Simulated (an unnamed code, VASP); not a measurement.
**Ag (Ag wire along [100], 9 atoms a period): VASP beside the unnamed code**

One calculation is typed for both programs; each brings its own data sets. How far apart do they land? The structure shown is the end of the unnamed-code relaxation below.

Program: the unnamed code. Level of theory: plane waves, with VASP 6.6.1 beside it; PBE. Results are calculated unless marked as measured.

### Step 1. Set-up

The cell holds 9 atoms: 9 Ag. Cell: a = 10.950 Å, b = 10.950 Å, c = 2.845 Å, α = 90.0°, β = 90.0°, γ = 90.0°. Vacuum lies along a and b. The structure's axis is c.

### Step 2. The unnamed code: relaxation, PBE

The unnamed code runs on its default PAW (the set named soft_2) files.

This run makes the geometry at which the two programs are then compared.

Input file input.yaml:

```yaml
crystal:
  lattice:
    - [10.95, 0.0, 0.0]
    - [0.0, 10.95, 0.0]
    - [0.0, 0.0, 4.15]
  atoms:
    - { symbol: Ag, position: [0.310502283, 0.310502283, 0.0] }
    - { symbol: Ag, position: [0.310502283, 0.689497717, 0.0] }
    - { symbol: Ag, position: [0.5, 0.5, 0.0] }
    - { symbol: Ag, position: [0.689497717, 0.310502283, 0.0] }
    - { symbol: Ag, position: [0.689497717, 0.689497717, 0.0] }
    - { symbol: Ag, position: [0.310502283, 0.5, 0.5] }
    - { symbol: Ag, position: [0.5, 0.310502283, 0.5] }
    - { symbol: Ag, position: [0.5, 0.689497717, 0.5] }
    - { symbol: Ag, position: [0.689497717, 0.5, 0.5] }
kpoints:
  mp_grid: { grid: [1, 1, 20] }
scf:
  occupations: { method: fermi_dirac, width: 0.05 }
hamiltonian:
  xc: pbe
relax:
  cell: { fix: [a, b, alpha, beta, gamma] }
  max_steps: 60
```

Launch:

```bash
$ dft run input.yaml --threads 8 --pin off --max-ram 16384MiB --backend cpu --events-out ev --progress --plain --runs-dir out
```

Numbers of over 12 decimals in the logs are rounded to 6 here.

The program printed:

```text
Engine: dft, aarch64-unknown-linux-gnu
Pseudopotentials: kind: paw
Pseudopotential: Ag, paw, valence charge 19, recommended cutoff 420 eV (normal), Ag.paw
Functional definition: PBE
  parameter kappa = 0.804
  parameter beta = 0.066725
  exchange = pbe_x(kappa = kappa, mu = beta*pi^2/3)
  correlation = pbe_c(beta = beta)
Crystal: 9 atoms, lattice volume = 497.595 Å³
Basis set: ecut = 420 eV, 9709 PW (Γ), exchange–correlation on 150×150×60 points (8 copies of the dense FFT grid, shifted against one another)
Bands: 103, of which v1, the nominal top of the filled ones, is band 86 counted from 1 (85 counted from 0)
Symmetry: 16 space group operations
Space group: P4/mmm (ITA 123), of the structure as read, at distance tolerance 7.9e-5 Å
k-points: 11 of 20
Non-local potential: Ag, projectors of the file, l = 0: 3, l = 1: 2, l = 2: 2, l = 3: 1
PAW form: soft (Blöchl's): semilocal exchange-correlation on the pseudo side does not see the compensation charge
PAW one-centre angular grid: Ag, 590 points (default); XC on 64 Gauss nodes
Initial density: superposition of atomic densities (neutral atoms: chi_scale 0, normalization atom), corrected by the library's trained network
Initial wavefunctions: pseudopotential atomic-orbital guess
Functional: x = pbe(κ = 0.804, μ = 0.219515), c = pbe(β = 0.066725)
SCF iter   1: F=—  HF=-68309.283551 eV  |F-HF|=—  |Δ(HF+E_count)|=         —  Δρ=2.02e-3  dr2=7.91e-2  ethr=1.77e-3  ⟨swp⟩=5.9  Hψ=4141  notcnv=0  defer=36
preconditioner: auto → LDOS  [metal: Δε(μ)=0.114 eV  Ē_g=7.492 eV  σ=0.050 eV  W_gap=0.47  n_scr=94 (ndim 8)  ℏωp=16.6 eV  f_vac=0.562  D(μ)=4.90/eV (n_scr^D=20)  β→1.0]
SCF iter   2: F=—  HF=-68309.280080 eV  |F-HF|=—  |Δ(HF+E_count)|=   3.47e-3  Δρ=1.55e-3  dr2=1.16e-2  ethr=4.63e-5  ⟨swp⟩=2.1  Hψ=1947  notcnv=0  defer=100
SCF iter   3: F=—  HF=-68309.278638 eV  |F-HF|=—  |Δ(HF+E_count)|=   1.44e-3  Δρ=1.06e-3  dr2=7.57e-3  ethr=6.80e-6  ⟨swp⟩=2.0  Hψ=1966  notcnv=0  defer=100
SCF iter   4: F=—  HF=-68309.277308 eV  |F-HF|=—  |Δ(HF+E_count)|=   1.33e-3  Δρ=3.20e-4  dr2=1.42e-3  ethr=4.43e-6  ⟨swp⟩=2.0  Hψ=1583  notcnv=0  defer=100
SCF iter   5: F=—  HF=-68309.277099 eV  |F-HF|=—  |Δ(HF+E_count)|=   2.09e-4  Δρ=6.81e-5  dr2=8.98e-5  ethr=8.29e-7  ⟨swp⟩=2.2  Hψ=1552  notcnv=0  defer=100
SCF iter   6: F=—  HF=-68309.276905 eV  |F-HF|=—  |Δ(HF+E_count)|=   1.95e-4  Δρ=1.79e-5  dr2=4.29e-6  ethr=5.25e-8  ⟨swp⟩=2.3  Hψ=1406  notcnv=0  defer=100
SCF iter   7: F=—  HF=-68309.276905 eV  |F-HF|=—  |Δ(HF+E_count)|=   4.06e-7  Δρ=1.36e-5  dr2=9.35e-7  ethr=2.51e-9  ⟨swp⟩=2.3  Hψ=1590  notcnv=0  defer=100
SCF iter   8: F=—  HF=-68309.276905 eV  |F-HF|=—  |Δ(HF+E_count)|=   1.90e-7  Δρ=4.97e-6  dr2=1.14e-7  ethr=5.47e-10  ⟨swp⟩=2.1  Hψ=1723  notcnv=0  defer=100
SCF iter   9: F=-68309.276905 eV  HF=-68309.276905 eV  |F-HF|=1.31e-9  |Δ(HF+E_count)|=   4.82e-9  Δρ=1.11e-6  dr2=8.72e-9  ethr=5.85e-11  ⟨swp⟩=4.0  Hψ=3607  notcnv=0
SCF 1 converged in 9 iterations: F = -68309.276905 eV  dr2 = 8.72e-9
  greatest PAW one-centre occupation: 1.000 electrons in one spin orbital (limit 2), on the Ag atom at site 2 (counted from 0), in its partial waves of l = 0
relax step   1: F+E_penalty+E_count = -68309.27690488 eV  Δ(F+E_penalty+E_count) = +0.000e0 eV  max|allowed force component| = 3.647e-1 eV/Å  Δτ_max = 0.0000 Å  P = -1.568 GPa  Ω = 497.595 Å³  fix = [a, b, alpha, beta, gamma]  reactions: a -1.070, b -1.070 GPa  (9 SCF iters, dr2 threshold 1.00e-7 eV, accepted)
[...]
relax step  10: F+E_penalty+E_count = -68310.85169582 eV  Δ(F+E_penalty+E_count) = -1.760e-2 eV  max|allowed force component| = 3.876e-2 eV/Å  Δτ_max = 0.0992 Å  P = -0.372 GPa  Ω = 342.130 Å³  energy of the carried Pulay correction = +2.666e-2 eV  fix = [a, b, alpha, beta, gamma]  reactions: a -0.421, b -0.421 GPa  (7 SCF iters, dr2 threshold 7.17e-7 eV, accepted)
[...]
relax step  11: F+E_penalty+E_count = -68310.85519991 eV  Δ(F+E_penalty+E_count) = -3.504e-3 eV  max|allowed force component| = 6.231e-3 eV/Å  Δτ_max = 0.0226 Å  P = -0.221 GPa  Ω = 341.082 Å³  energy of the carried Pulay correction = +2.688e-2 eV  fix = [a, b, alpha, beta, gamma]  reactions: a -0.337, b -0.337 GPa  (6 SCF iters, dr2 threshold 1.90e-7 eV, accepted)
[...]
relax step  12: F+E_penalty+E_count = -68310.84351273 eV  Δ(F+E_penalty+E_count) = +1.169e-2 eV  max|allowed force component| = 6.325e-3 eV/Å  Δτ_max = 0.0000 Å  P = -0.237 GPa  Ω = 341.082 Å³  fix = [a, b, alpha, beta, gamma]  reactions: a -0.345, b -0.345 GPa  stress off target by 2.04e-2 GPa on what of the cell is left free  SCF on the basis re-selected at this cell (its energy is not comparable with the rows above)  (8 SCF iters)
basis re-selected at this cell: Δ(F+E_penalty+E_count) = +1.169e-2 eV, ΔP = -0.015 GPa vs the last step (what re-selecting the basis moved, of the pressure what is left beyond the Pulay correction that the steps carried, after the strain that the cell walked since its last selection, with what the two solves' SCF thresholds leave and, on support functions, any second-order correction that the steps lacked; it is no measure of the basis error at this ecutwfc). The dense FFT grid was sized anew with the basis: this SCF ran on 75×75×20 points, the steps before it on 75×75×30, so part of this shift can come from that change (see relax.cell in the input reference). [rest of the remark cut]
SCF converged after 8 iterations
Free energy (F): -68310.843513 eV
Harris-Foulkes:  -68310.843513 eV  (|F-HF|=5.82e-11)
Internal energy: -68310.811476 eV  (E = F + TS)
E sigma→0 (E₀):  -68310.827494 eV
Entropy (-TS):   -0.032037 eV (-3.560 meV/atom)
Fermi energy:    5.452964 eV
--- Per-component energies (eV) ---
  E_band       = -4086.388124
  E_kinetic    = 4746.007348
  E_local      = -62223.473412  (includes V_loc(G=0)·N_el)
  E_nonlocal   = 725.228022
  E_hartree    = 29242.650796
  E_xc         = -1656.195380
  E_vxc        = -2102.999002  (∫ρ·V_xc dr)
  E_paw        = -35125.179963  (= ΣΔE_a)
  E_vpaw       = -3716.457611  (= ΣTr[D̂ρ^β])
  E_aug_tail   = 0.002789  (compensation charges beyond the density's cutoff)
  E_ewald      = -4019.851676
  E_smearing   = -0.032037  (= −TS)
  E_closure    = -0.000000  (closes the sum)
  Σ components = -68310.843513   (vs F -68310.843513, Δ=0.00e0)
--- Forces (eV/Å), atoms counted from 1 ---
  atom   1  Ag    -0.00632467    -0.00632467     0.00000000
  atom   2  Ag    -0.00632467     0.00632467     0.00000000
  atom   3  Ag     0.00000000     0.00000000     0.00000000
  atom   4  Ag     0.00632467    -0.00632467     0.00000000
  atom   5  Ag     0.00632467     0.00632467     0.00000000
  atom   6  Ag     0.00491555     0.00000000     0.00000000
  atom   7  Ag     0.00000000     0.00491555     0.00000000
  atom   8  Ag     0.00000000    -0.00491555     0.00000000
  atom   9  Ag    -0.00491555     0.00000000     0.00000000
  max |Σ_I F_I| component: 6.94e-18 eV/Å
--- Stress (GPa, compression-positive) ---
       -0.344674       0.000000       0.000000
        0.000000      -0.344674       0.000000
        0.000000       0.000000      -0.020371
  P = ⅓ Tr σ = -0.2366 GPa (-2.366 kbar)
--- Relaxed structure (11 steps of the walk, 11 accepted, 1 SCFs on fresh bases) ---
  F+E_penalty+E_count = -68310.84351273 eV   max|allowed force component| = 6.325e-3 eV/Å   (the final SCF, on the basis selected at the relaxed cell)
  cell:  # Å, volume = 341.0818 Å³
    - [10.95, 0.0, 0.0]
    - [0.0, 10.95, 0.0]
    - [0.0, 0.0, 2.844659]
  atoms:
    - { symbol: Ag, position: [0.279028, 0.279028, 0.0] }
    - { symbol: Ag, position: [0.279028, 0.720972, 0.0] }
    - { symbol: Ag, position: [0.500000, 0.500000, 0.0] }
    - { symbol: Ag, position: [0.720972, 0.279028, 0.0] }
    - { symbol: Ag, position: [0.720972, 0.720972, 0.0] }
    - { symbol: Ag, position: [0.263073, 0.500000, 0.500000] }
    - { symbol: Ag, position: [0.500000, 0.263073, 0.500000] }
    - { symbol: Ag, position: [0.500000, 0.736927, 0.500000] }
    - { symbol: Ag, position: [0.736927, 0.500000, 0.500000] }
```

Wall time 55 s (8 threads of Arm Neoverse V1, shared host).

### Step 3. VASP: single point, PBE

The same cell, functional, mesh and smearing now go to VASP, with its own data sets.

Lines of VASP's logs that name or quote its potential files are left out.

Input file INCAR:

```
SYSTEM = Ag
PREC = Accurate
ENCUT = 500
EDIFF = 1E-06
NELM = 120
ISMEAR = -1
SIGMA = 0.05
LREAL = .FALSE.
ALGO = Normal
GGA = PE
NBANDS = 61
LASPH = .TRUE.
LORBIT = 11
LWAVE = .FALSE.
LCHARG = .FALSE.
ISIF = 2
GGA_COMPAT = .FALSE.
KPAR = 2
```

Input file POSCAR:

```
Ag
1.0
   10.9500000000      0.0000000000      0.0000000000
    0.0000000000     10.9500000000      0.0000000000
    0.0000000000      0.0000000000      2.8446593435
Ag
9
Direct
    0.2790275564      0.2790275564      0.0000000000
    0.2790275564      0.7209724436      0.0000000000
    0.5000000000      0.5000000000      0.0000000000
    0.7209724436      0.2790275564      0.0000000000
    0.7209724436      0.7209724436      0.0000000000
    0.2630728084      0.5000000000      0.5000000000
    0.5000000000      0.2630728084      0.5000000000
    0.5000000000      0.7369271916      0.5000000000
    0.7369271916      0.5000000000      0.5000000000
```

Input file KPOINTS:

```
Automatic mesh
0
Gamma
1 1 20
0 0 0
```

Potentials, in the order of the species: Ag (PBE family, release 64).

Launch:

```bash
$ mpirun -np 2 vasp_std
```

The program printed:

```text
[banner, memory and clock lines left out]
running    2 mpi-ranks, on    1 nodes
 distrk:  each k-point on    1 cores,    2 groups
 distr:  one band on    1 cores,    1 groups

 POSCAR found type information on POSCAR Ag
 POSCAR found :  1 types and       9 ions
 LDA part: xc-table for (Slater+PW92), standard interpolation
 POSCAR, INCAR and KPOINTS ok, starting setup
 FFT: planning ... GRIDC
 FFT: planning ... GRID_SOFT
 FFT: planning ... GRID
 WAVECAR not read
 entering main loop
       N       E                     dE             d eps       ncg     rms          rms(c)
DAV:   1     0.593337017419E+03    0.59334E+03   -0.45153E+04  1342   0.138E+03
DAV:   2    -0.177799099853E+00   -0.59351E+03   -0.56261E+03  1429   0.302E+02
DAV:   3    -0.215673201541E+02   -0.21390E+02   -0.21006E+02  1500   0.547E+01
DAV:   4    -0.218578850023E+02   -0.29056E+00   -0.29030E+00  1513   0.641E+00
DAV:   5    -0.218628178017E+02   -0.49328E-02   -0.49326E-02  1510   0.835E-01    0.112E+01
DAV:   6    -0.204414705921E+02    0.14213E+01   -0.51671E+00  1407   0.118E+01    0.753E+00
DAV:   7    -0.203779146667E+02    0.63556E-01   -0.17604E-01  1418   0.150E+00    0.406E+00
DAV:   8    -0.203609185844E+02    0.16996E-01   -0.21367E-02  1423   0.523E-01    0.187E-01
DAV:   9    -0.203608851474E+02    0.33437E-04   -0.15033E-03  1397   0.212E-01    0.872E-02
DAV:  10    -0.203610643371E+02   -0.17919E-03   -0.33177E-04  1412   0.976E-02    0.491E-02
DAV:  11    -0.203615672591E+02   -0.50292E-03   -0.65142E-04  1375   0.995E-02    0.324E-02
DAV:  12    -0.203617995810E+02   -0.23232E-03   -0.10632E-04  1408   0.515E-02    0.171E-02
DAV:  13    -0.203619552814E+02   -0.15570E-03   -0.57078E-05  1407   0.216E-02    0.969E-03
DAV:  14    -0.203619907090E+02   -0.35428E-04   -0.13239E-05  1369   0.133E-02    0.377E-03
DAV:  15    -0.203619916419E+02   -0.93293E-06   -0.19501E-06   883   0.609E-03
   1 F= -.20361992E+02 E0= -.20345987E+02  d E =-.320096E-01
```

Parts of OUTCAR (step 3):

```text
ion  position               nearest neighbor table
   1  0.279  0.279  0.000-   6 2.81   7 2.81   6 2.81   7 2.81   3 3.42
   2  0.279  0.721  0.000-   6 2.81   8 2.81   6 2.81   8 2.81   3 3.42
   3  0.500  0.500  0.000-   6 2.96   7 2.96   8 2.96   9 2.96   6 2.96   7 2.96   8 2.96   9 2.96
                             1 3.42   2 3.42   4 3.42   5 3.42
   4  0.721  0.279  0.000-   7 2.81   9 2.81   7 2.81   9 2.81   3 3.42
   5  0.721  0.721  0.000-   8 2.81   9 2.81   8 2.81   9 2.81   3 3.42
   6  0.263  0.500  0.500-   1 2.81   2 2.81   1 2.81   2 2.81   3 2.96   3 2.96
   7  0.500  0.263  0.500-   1 2.81   4 2.81   1 2.81   4 2.81   3 2.96   3 2.96
   8  0.500  0.737  0.500-   2 2.81   5 2.81   2 2.81   5 2.81   3 2.96   3 2.96
   9  0.737  0.500  0.500-   4 2.81   5 2.81   4 2.81   5 2.81   3 2.96   3 2.96

  LATTYP: Found a simple tetragonal cell.
 ALAT       =    10.9500000000
 C/A-ratio  =     0.2597862414

 Subroutine GETGRP returns: Found 16 space group operations
 (whereof 16 operations were pure point group operations)

The static configuration has the point symmetry D_4h.

 Found     11 irreducible k-points:

   k-points           NKPTS =     11   k-points in BZ     NKDIM =     11   number of bands    NBANDS=     61

   dimension x,y,z NGX =    80 NGY =   80 NGZ =   24
   dimension x,y,z NGXF=   160 NGYF=  160 NGZF=   48

   ENCUT  =  500.0 eV  36.75 Ry    6.06 a.u.  19.96 19.96  5.19*2*pi/ulx,y,z

   NELECT =      99.0000    total number of electrons

 k-points in reciprocal lattice and weights: Automatic mesh
   0.00000000  0.00000000  0.00000000       0.050
   0.00000000  0.00000000  0.05000000       0.100
   0.00000000  0.00000000  0.10000000       0.100
   0.00000000  0.00000000  0.15000000       0.100
   0.00000000  0.00000000  0.20000000       0.100
   0.00000000  0.00000000  0.25000000       0.100
   0.00000000  0.00000000  0.30000000       0.100
   0.00000000  0.00000000  0.35000000       0.100
   0.00000000  0.00000000  0.40000000       0.100
   0.00000000  0.00000000  0.45000000       0.100
   0.00000000  0.00000000  0.50000000       0.050

 average (electrostatic) potential at core
       1 -77.4138       2 -77.4138       3 -77.5473       4 -77.4138       5 -77.4138
       6 -77.4954       7 -77.4954       8 -77.4954       9 -77.4954

 E-fermi :   1.4320

 k-point     1 :       0.0000    0.0000    0.0000
  band No.  band energies     occupation
    ...
     49      -0.8734      2.00000
     50      -0.0230      2.00000
     51       0.3238      2.00000
     52       1.3608      1.61208
     53       1.3608      1.61208
     54       2.5550      0.00000
     55       2.5550      0.00000
     56       3.4002      0.00000
     57       3.8501      0.00000
     58       4.5367      0.00000
    ...

 k-point     2 :       0.0000    0.0000    0.0500
  band No.  band energies     occupation
    ...
     49      -0.7735      2.00000
     50       0.0489      2.00000
     51       0.3842      2.00000
     52       1.4299      1.02096
     53       1.4299      1.02096
     54       2.6562      0.00000
     55       2.6562      0.00000
     56       3.4526      0.00000
     57       3.9513      0.00000
     58       4.6152      0.00000
    ...

 k-point     3 :       0.0000    0.0000    0.1000
  band No.  band energies     occupation
    ...
     47      -1.3447      2.00000
     48      -1.3447      2.00000
     49      -0.5519      2.00000
     50       0.2470      2.00000
     51       0.5546      2.00000
     52       1.6247      0.04154
     53       1.6247      0.04154
     54       2.9445      0.00000
     55       2.9445      0.00000
     56       3.6068      0.00000
    ...

  Total       -0.8169556     -0.8169556     -0.1372264      0.0000000      0.0000000      0.0000000
  in kB       -3.8375187     -3.8375187     -0.6445994      0.0000000      0.0000000      0.0000000
  external PRESSURE =      -2.7732123 kB  Pullay stress =       0.0000000 kB

  energy-cutoff  :      500.00
  volume of cell :      341.08
      direct lattice vectors                 reciprocal lattice vectors
    10.950000000  0.000000000  0.000000000     0.091324201  0.000000000  0.000000000
     0.000000000 10.950000000  0.000000000     0.000000000  0.091324201  0.000000000
     0.000000000  0.000000000  2.844659344     0.000000000  0.000000000  0.351535941

 POSITION                                       TOTAL-FORCE (eV/Angst)
 -----------------------------------------------------------------------------------
      3.05535      3.05535      0.00000        -0.002500     -0.002500      0.000000
      3.05535      7.89465      0.00000        -0.002500      0.002500      0.000000
      5.47500      5.47500      0.00000         0.000000     -0.000000      0.000000
      7.89465      3.05535      0.00000         0.002500     -0.002500     -0.000000
      7.89465      7.89465      0.00000         0.002500      0.002500      0.000000
      2.88065      5.47500      1.42233         0.007024     -0.000000      0.000000
      5.47500      2.88065      1.42233         0.000000      0.007024     -0.000000
      5.47500      8.06935      1.42233        -0.000000     -0.007024      0.000000
      8.06935      5.47500      1.42233        -0.007024     -0.000000     -0.000000
 -----------------------------------------------------------------------------------
    total drift:                                0.000000     -0.000000      0.000000

  FREE ENERGIE OF THE ION-ELECTRON SYSTEM (eV)
  ---------------------------------------------------
  free  energy   TOTEN  =       -20.3619916419 eV

  energy  without entropy=      -20.3299820077  energy(sigma->0) =      -20.34598682

 total charge
# of ion       s       p       d       tot
------------------------------------------
    1        0.437   0.172   9.203   9.812
    2        0.437   0.172   9.203   9.812
    3        0.399   0.217   9.197   9.813
    4        0.437   0.172   9.203   9.812
    5        0.437   0.172   9.203   9.812
    6        0.424   0.216   9.185   9.825
    7        0.424   0.216   9.185   9.825
    8        0.424   0.216   9.185   9.825
    9        0.424   0.216   9.185   9.825
--------------------------------------------------
tot          3.843   1.766  82.749  88.358

[... 3 further parts left out ...]
```

### Step 4. Side by side

Known differences besides the potentials themselves: the data sets hold 171 valence electrons in the unnamed code (on its default PAW (the set named soft_2) files) and 99 in VASP; the cutoff is 420 eV in the unnamed code and 500 eV in VASP; the unnamed code's pressure holds a Pulay correction, VASP's none. Total energies have different zeros and are not compared.

Compared:

```csv
quantity,unnamed code,VASP,difference
pressure (GPa),-0.24,-0.28,+0.04
```

The largest component of a force difference here is 4 meV/Å.

### Step 5. What came out

```yaml
difference_in_pressure_single_point_pbe: 0.041 GPa
```

What this shows: The difference in pressure is 0.041 GPa (single point, PBE), within the 1 GPa picked in this series as the mark of a large difference. The data sets hold unlike numbers of valence electrons (171 in the unnamed code and 99 in VASP), so part of the differences may come from the potentials. How closely two codes agree says nothing of how well the functional describes the real material.

[Lines on the potential files, build, host, timing and source positions are cut from VASP's logs without a mark.]

[Logs are printed without paths, hosts, clocks, repeated set-up lines and the standing remarks that a program may print on its own settings, such as how far it seeks lower states.]

[Hosts, paths, dates, database ids (printed as entryN), source tags and the programs' standing remarks are cut or masked in the printed files.]

[VASP runs that did not converge can be left out without a line of their own.]
